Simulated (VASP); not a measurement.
# BiRh (rocksalt type) (Fm-3m) in VASP: further runs

The runs below take BiRh (rocksalt type) through single point, with PBEsol.

Program: VASP 6.6.1. These are calculated values, not measurements. Logs are shortened: lines on timing, memory, paths and dates and some standing lists are left out, and cuts for length are marked.

## Step 1: The cell of the first run

It takes space group Fm-3m (No. 225, cubic). Conventional cell: a = 5.218 Å, b = 5.218 Å, c = 5.218 Å, α = 90.00°, β = 90.00°, γ = 90.00°. Within 3.4 Å of Rh (site symmetry m-3m) lie 6 Bi at 2.61 Å. Bi (site symmetry m-3m) has 6 Rh at 2.61 Å within 3.4 Å.

## Step 2: Single point, PBEsol (17.76 Å³/atom)

File INCAR:

```
SYSTEM = BiRh
PREC = Accurate ; ENCUT = 520
EDIFF = 1E-6 ; ISMEAR = -1
SIGMA = 0.08 ; LREAL = .FALSE.
LASPH = .TRUE. ; NELM = 80
ALGO = Normal ; ISIF = 2
LWAVE = .FALSE. ; LCHARG = .FALSE.
GGA = PS ; NBANDS = 22
```

File KPOINTS:

```
Automatic mesh
0
G
  12 12 12
  0 0 0
```

File POSCAR:

```
BiRh
1.0
    0.0000000000      2.6090442311      2.6090442311
    2.6090442311      0.0000000000      2.6090442311
    2.6090442311      2.6090442311      0.0000000000
Rh Bi
1 1
Direct
    0.0000000000      0.0000000000      0.0000000000
    0.5000000000      0.5000000000      0.5000000000
```

Potentials or basis: VASP PAW PBE potentials, release 64 (Rh_pv, Bi_d).

Run with:

```bash
$ cat potpaw_PBE.64/Rh_pv/POTCAR potpaw_PBE.64/Bi_d/POTCAR > POTCAR
$ mpirun -np 1 vasp_std > vasp.out
```

OUTCAR:

```text
SYSTEM = BiRh
   PREC = Accurate
   ENCUT = 520
   EDIFF = 1E-6
   ISMEAR = -1
   LREAL = .FALSE.
   LASPH = .TRUE.
   NELM = 80
   ISIF = 2
   GGA = PS

 ion  position               nearest neighbor table
   1  0.000  0.000  0.000-   2 2.61   2 2.61   2 2.61   2 2.61   2 2.61   2 2.61
   2  0.500  0.500  0.500-   1 2.61   1 2.61   1 2.61   1 2.61   1 2.61   1 2.61

  LATTYP: Found a face centered cubic cell.
 ALAT       =     5.2180884622

  Lattice vectors:

 A1 = (   0.0000000000,   2.6090442311,   2.6090442311)
 A2 = (   2.6090442311,   0.0000000000,   2.6090442311)
 A3 = (   2.6090442311,   2.6090442311,   0.0000000000)

Analysis of symmetry for initial positions (statically):
=====================================================================
 Subroutine PRICEL returns:
 Original cell was already a primitive cell.

 Routine SETGRP: Setting up the symmetry group for a
 face centered cubic supercell.

 Subroutine GETGRP returns: Found 48 space group operations
 (whereof 48 operations were pure point group operations)
 out of a pool of 48 trial point group operations.

The static configuration has the point symmetry O_h .

Analysis of symmetry for dynamics (positions and initial velocities):
=====================================================================
 Subroutine PRICEL returns:
 Original cell was already a primitive cell.

 Routine SETGRP: Setting up the symmetry group for a
 face centered cubic supercell.

 Subroutine GETGRP returns: Found 48 space group operations
 (whereof 48 operations were pure point group operations)
 out of a pool of 48 trial point group operations.

The dynamic configuration has the point symmetry O_h .

 Subroutine INISYM returns: Found 48 space group operations
 (whereof 48 operations are pure point group operations),
 and found     1 'primitive' translations

----------------------------------------------------------------------------------------

                                     Primitive cell

  volume of cell :      35.5201

  direct lattice vectors                    reciprocal lattice vectors
     0.000000000  2.609044231  2.609044231    -0.191641059  0.191641059  0.191641059
     2.609044231  0.000000000  2.609044231     0.191641059 -0.191641059  0.191641059
     2.609044231  2.609044231  0.000000000     0.191641059  0.191641059 -0.191641059

  length of vectors
     3.689745736  3.689745736  3.689745736     0.331932051  0.331932051  0.331932051

  position of ions in fractional coordinates (direct lattice)
     0.000000000  0.000000000  0.000000000
     0.500000000  0.500000000  0.500000000

  ion indices of the primitive-cell ions
   primitive index   ion index
                 1           1
                 2           2

----------------------------------------------------------------------------------------

 KPOINTS: Automatic mesh

Automatic generation of k-mesh.
 Grid dimensions read from file:
 generate k-points for:   12   12   12

 Generating k-lattice:

  Cartesian coordinates                     Fractional coordinates (reciprocal lattice)
    -0.015970088  0.015970088  0.015970088     0.083333333  0.000000000  0.000000000
     0.015970088 -0.015970088  0.015970088     0.000000000  0.083333333  0.000000000
     0.015970088  0.015970088 -0.015970088     0.000000000  0.000000000  0.083333333

  Length of vectors
     0.027661004  0.027661004  0.027661004

  Shift w.r.t. Gamma in fractional coordinates (k-lattice)
     0.000000000  0.000000000  0.000000000

 Subroutine IBZKPT returns following result:
 ===========================================

 Found     72 irreducible k-points:

 Following reciprocal coordinates:
            Coordinates               Weight
  0.000000  0.000000  0.000000      1.000000
  0.083333  0.000000  0.000000      8.000000
  0.166667  0.000000  0.000000      8.000000
  0.250000  0.000000  0.000000      8.000000
  0.333333  0.000000  0.000000      8.000000
  0.416667  0.000000  0.000000      8.000000
[... 16 lines left out ...]
  0.500000  0.166667  0.000000     24.000000
 -0.416667  0.166667  0.000000     24.000000
 [... further k-points ...]
   k-points           NKPTS =     72   k-points in BZ     NKDIM =     72   number of bands    NBANDS=     22
   number of dos      NEDOS =    301   number of ions     NIONS =      2
   total plane-waves  NPLWV =  21952
   dimension x,y,z NGX =    28 NGY =   28 NGZ =   28
   dimension x,y,z NGXF=    56 NGYF=   56 NGZF=   56
   ions per type =               1   1
   NGX,Y,Z   is equivalent  to a cutoff of  12.62, 12.62, 12.62 a.u.
   NGXF,Y,Z  is equivalent  to a cutoff of  25.23, 25.23, 25.23 a.u.
 SYSTEM =  BiRh
   PREC   = accura    normal or accurate (medium, high low for compatibility)
   ISTART =      0    job   : 0-new  1-cont  2-samecut
   ICHARG =      2    charge: 1-file 2-atom 10-const
   ISPIN  =      1    spin polarized calculation?
   LNONCOLLINEAR =      F non collinear calculations
   LSORBIT =      F    spin-orbit coupling
   LASPH  =      T    aspherical Exc in radial PAW
   ENCUT  =  520.0 eV  38.22 Ry    6.18 a.u.   6.86  6.86  6.86*2*pi/ulx,y,z
   NELM   =     80;   NELMIN=  2; NELMDL= -5     # of ELM steps
   EDIFF  = 0.1E-05   stopping-criterion for ELM
   LREAL  =      F    real-space projection
[... 7 lines left out ...]
   TEBEG  =    0.0;   TEEND  =   0.0 temperature during run
   PSTRESS=    0.0 pullay stress
   NELECT =      30.0000    total number of electrons
   NUPDOWN=      -1.0000    fix difference up-down
   EMIN   =  10.00;   EMAX   =-10.00  energy-range for DOS
   EFERMI =   0.00;   METHOD = LEGACY
   ISMEAR =    -1;   SIGMA  =   0.08  broadening in eV -4-tet -1-fermi 0-gaus
   EFERMI_NEDOS =   21; number of points for ismear=-14 and -15
   IALGO  =     38    algorithm
   IMIX   =      4    mixing-type and parameters
     AMIX     =   0.40;   BMIX     =  1.00
     AMIX_MAG =   1.60;   BMIX_MAG =  1.00
  volume/ion in A,a.u.               =      17.76       119.85
  Fermi-wavevector in a.u.,A,eV,Ry     =   1.547476  2.924305 32.581609  2.394681
  Thomas-Fermi vector in A             =   2.652564
   LORBIT       =      0    0 simple, 1 ext, 2 COOP (PROOUT), +10 PAW based schemes
   GGA     = PS    functional components
   LHFCALC =     F    Hartree Fock is set to
   AEXX    =    0.0000 exact exchange contribution
   IVDW    =     0    specifies the selected vdW correction
   LEPSILON=     F    determine dielectric tensor
   LRPA    =     F    only Hartree local field effects (RPA)
 non-spin polarized calculation
  energy-cutoff  :      520.00
  volume of cell :       35.52
 maximum number of plane-waves:       982
   NGX = 13   NGY = 13   NGZ = 13

 number of electron      30.0000002 magnetization

 Free energy of the ion-electron system (eV)
  ---------------------------------------------------
  ext. energy  EPLUGINS =         0.00000000
  ---------------------------------------------------
  free energy    TOTEN  =       -11.60995174 eV

  energy without entropy =      -11.58308100  energy(sigma->0) =      -11.59651637

 E-fermi :  12.2482     XC(G=0): -12.8931

 val. band max:       12.2065498853   @ k =   0.3333   0.1667   0.0833
 cond. band min:      12.2847658457   @ k =  -0.1667   0.2500   0.0833
 fundamental gap:      0.0782159604
 Fermi energy:        12.2482415759

 k-point     1 :       0.0000    0.0000    0.0000
  band No.  band energies     occupation
      1     -33.9576      2.00000
      2     -33.9576      2.00000
      3     -33.9576      2.00000
      4     -10.9665      2.00000
      5     -10.9665      2.00000
      6     -10.8614      2.00000
[... 14 lines left out ...]
     21      23.9624      0.00000
     22      23.9624      0.00000

 k-point     2 :       0.0833    0.0000    0.0000
  band No.  band energies     occupation
      1     -33.9597      2.00000
      2     -33.9582      2.00000
      3     -33.9582      2.00000
      4     -10.9599      2.00000
      5     -10.9599      2.00000
      6     -10.8593      2.00000
[... 14 lines left out ...]
     21      23.5332      0.00000
     22      23.5332      0.00000

 k-point     3 :       0.1667    0.0000    0.0000
  band No.  band energies     occupation
      1     -33.9652      2.00000
      2     -33.9599      2.00000
      3     -33.9599      2.00000
      4     -10.9427      2.00000
      5     -10.9427      2.00000
      6     -10.8535      2.00000
[... 14 lines left out ...]
     21      22.6789      0.00000
     22      23.5375      0.00000

 k-point     4 :       0.2500    0.0000    0.0000
  band No.  band energies     occupation
      1     -33.9728      2.00000
      2     -33.9621      2.00000
      3     -33.9621      2.00000
      4     -10.9212      2.00000
      5     -10.9212      2.00000
      6     -10.8455      2.00000
[... 14 lines left out ...]
     21      21.7370      0.00000
     22      24.6418      0.00000

 k-point     5 :       0.3333    0.0000    0.0000
  band No.  band energies     occupation
      1     -33.9803      2.00000
      2     -33.9643      2.00000
      3     -33.9643      2.00000
      4     -10.9018      2.00000
      5     -10.9018      2.00000
      6     -10.8377      2.00000
[... 417 lines left out ...]
 k-point    22 :       0.4167    0.1667    0.0000
  band No.  band energies     occupation
      1     -33.9814      2.00000
      2     -33.9673      2.00000
      3     -33.9656      2.00000
      4     -10.9031      2.00000
      5     -10.9024      2.00000
      6     -10.8502      2.00000
[... 14 lines left out ...]
     21      23.1080      0.00000
     22      25.4657      0.00000

 k-point    23 :       0.5000    0.1667    0.0000
  band No.  band energies     occupation
      1     -33.9842      2.00000
      2     -33.9690      2.00000
      3     -33.9669      2.00000
      4     -10.9038      2.00000
      5     -10.8848      2.00000
      6     -10.8308      2.00000
[... 14 lines left out ...]
     21      24.3726      0.00000
     22      25.3538      0.00000

 k-point    24 :      -0.4167    0.1667    0.0000
  band No.  band energies     occupation
      1     -33.9846      2.00000
      2     -33.9693      2.00000
      3     -33.9672      2.00000
      4     -10.9090      2.00000
      5     -10.8736      2.00000
      6     -10.8193      2.00000
[... 14 lines left out ...]
     21      25.3375      0.00000
     22      26.0679      0.00000

 [... further k-points ...]
[... 5 lines left out ...]
  --------------------------------------------------------------------------------------
  -------------------------------------------------------------------------------------
  Total        6.6679655      6.6679655      6.6679655     -0.0000000      0.0000000     -0.0000000
  in kB      300.7665999    300.7665999    300.7665999     -0.0000000      0.0000000     -0.0000000
  external PRESSURE =     300.7665999 kB  Pullay stress =       0.0000000 kB

 VOLUME and BASIS-vectors are now :
 -----------------------------------------------------------------------------
  energy-cutoff  :      520.00
  volume of cell :       35.52
      direct lattice vectors                 reciprocal lattice vectors
     0.000000000  2.609044231  2.609044231    -0.191641059  0.191641059  0.191641059
     2.609044231  0.000000000  2.609044231     0.191641059 -0.191641059  0.191641059
     2.609044231  2.609044231  0.000000000     0.191641059  0.191641059 -0.191641059

 POSITION                                       TOTAL-FORCE (eV/Angst)
 -----------------------------------------------------------------------------------
      0.00000      0.00000      0.00000         0.000000      0.000000      0.000000
      2.60904      2.60904      2.60904         0.000000     -0.000000     -0.000000
 -----------------------------------------------------------------------------------
    total drift:                                0.000000      0.000000      0.000000

  FREE ENERGIE OF THE ION-ELECTRON SYSTEM (eV)
  ---------------------------------------------------
  free  energy   TOTEN  =       -11.6099517418 eV

  energy  without entropy=      -11.5830810019  energy(sigma->0) =      -11.59651637
```

Run time: 20 s. Hardware: 1 thread of Intel Xeon 6975P-C (Granite Rapids), shared host; peak memory 0.19 GiB.

What came out:

```
Free energy            : -11.6100 eV
Pressure               : 30.1 GPa
Band gap on the k mesh : zero (bands 15 and 16 overlap by 3.74 eV)
```

Levels at points of the mesh, in eV from the Fermi level:
| k point | band 11 | band 12 | band 13 | band 14 | band 15 | band 16 | band 17 | band 18 | band 19 | band 20 |
| --- | --- | --- | --- | --- | --- | --- | --- | --- | --- | --- |
| (0.00, 0.00, 0.00) | -2.84 | -2.84 | -2.41 | -2.41 | 2.50 | 2.50 | 2.50 | 6.93 | 7.19 | 11.71 |
| (0.50, 0.00, 0.00) | -4.73 | -4.73 | -2.14 | -2.14 | -1.23 | 4.75 | 6.27 | 6.27 | 7.47 | 7.47 |
| (0.50, 0.50, 0.00) | -3.78 | -2.02 | -1.67 | -1.67 | -1.24 | -1.24 | -0.04 | 3.52 | 8.16 | 13.15 |

Caveat: the cell stands under pressure; the PAW data sets were made with another functional, which shifts forces and pressure a little; spin-orbit coupling is left out, which moves the levels of the heavy elements.

## Step 3: Single point, PBEsol (17.76 Å³/atom)

File INCAR:

```
PREC = Accurate ; ENCUT = 520
EDIFF = 1E-7 ; ISMEAR = -1
SIGMA = 0.08 ; LREAL = False
LASPH = True ; NELM = 60
ALGO = Normal ; ISIF = 2
LWAVE = False ; LCHARG = True
GGA = PS ; LELF = True
LVHAR = True ; NBANDS = 22
```

File KPOINTS:

```
regular mesh
0
Gamma
  12 12 12
```

POSCAR is that of step 2.

Potentials or basis: VASP PAW PBE potentials, release 64 (Rh_pv, Bi_d).

Run with:

```bash
$ cat potpaw_PBE.64/Rh_pv/POTCAR potpaw_PBE.64/Bi_d/POTCAR > POTCAR
$ mpirun -np 1 vasp_std > vasp.out
```

Run time: 23 s. Hardware: 1 thread of Intel Xeon 6975P-C (Granite Rapids), shared host; peak memory 0.19 GiB.

The run converged. Its results:

| Property | Result |
| --- | --- |
| Free energy | -11.6100 eV |
| Pressure | 30.1 GPa |
| Band gap on the k mesh | zero (bands 15 and 16 overlap by 3.74 eV) |

Levels at points of the mesh, in eV from the Fermi level:
```
           k point  band 13  band 14  band 15  band 16  band 17  band 18
(0.00, 0.00, 0.00)    -2.41    -2.41     2.50     2.50     2.50     6.93
(0.50, 0.00, 0.00)    -2.14    -2.14    -1.23     4.75     6.27     6.27
(0.50, 0.50, 0.00)    -1.67    -1.67    -1.24    -1.24    -0.04     3.52
```

Caveat: the cell stands under pressure; the PAW data sets were made with another functional, which shifts forces and pressure a little; spin-orbit coupling is left out, which moves the levels of the heavy elements.

## Step 4: Single point, PBEsol (19.85 Å³/atom)

This run uses another cell than the first one, of 19.85 Å³/atom.

File INCAR:

```
SYSTEM = BiRh
PREC = Accurate
ENCUT = 520
EDIFF = 1E-7
ISMEAR = -1
SIGMA = 0.08
LREAL = .FALSE.
LASPH = .TRUE.
NELM = 100
ALGO = Normal
ISIF = 2
LWAVE = .FALSE.
LCHARG = .FALSE.
GGA = PS
NBANDS = 22
```

File KPOINTS:

```
Automatic mesh
0
G
  12 12 12
  0 0 0
```

File POSCAR:

```
BiRh
1.0
    0.0000000000      2.7075906245      2.7075906245
    2.7075906245      0.0000000000      2.7075906245
    2.7075906245      2.7075906245      0.0000000000
Rh Bi
1 1
Direct
    0.0000000000      0.0000000000      0.0000000000
    0.5000000000      0.5000000000      0.5000000000
```

Run with:

```bash
$ cat potpaw_PBE.64/Rh_pv/POTCAR potpaw_PBE.64/Bi_d/POTCAR > POTCAR
$ mpirun -np 1 vasp_std > vasp.out
```

Wall time 22 s (1 thread of Intel Xeon 6975P-C (Granite Rapids), shared host); peak memory 0.2 GiB.

It converged, with:

| Item | Value |
| --- | --- |
| Free energy | -12.0689 eV |
| Pressure | 7.2 GPa |
| Band gap on the k mesh | zero (bands 15 and 16 overlap by 3.25 eV) |

Levels at points of the mesh, in eV from the Fermi level:
```csv
k point,band 12,band 13,band 14,band 15,band 16,band 17,band 18,band 19
"(0.00, 0.00, 0.00)",-2.27,-2.00,-2.00,2.29,2.29,2.29,5.87,7.44
"(0.50, 0.00, 0.00)",-3.97,-1.64,-1.64,-0.92,4.60,5.59,5.59,7.16
"(0.50, 0.50, 0.00)",-1.66,-1.26,-1.26,-0.96,-0.96,-0.07,2.94,7.80
```

Caveat: the cell stands under pressure; the PAW data sets were made with another functional, which shifts forces and pressure a little; spin-orbit coupling is left out, which moves the levels of the heavy elements.

The gap in the log of VASP goes by the Fermi energy; the results here count the filled bands.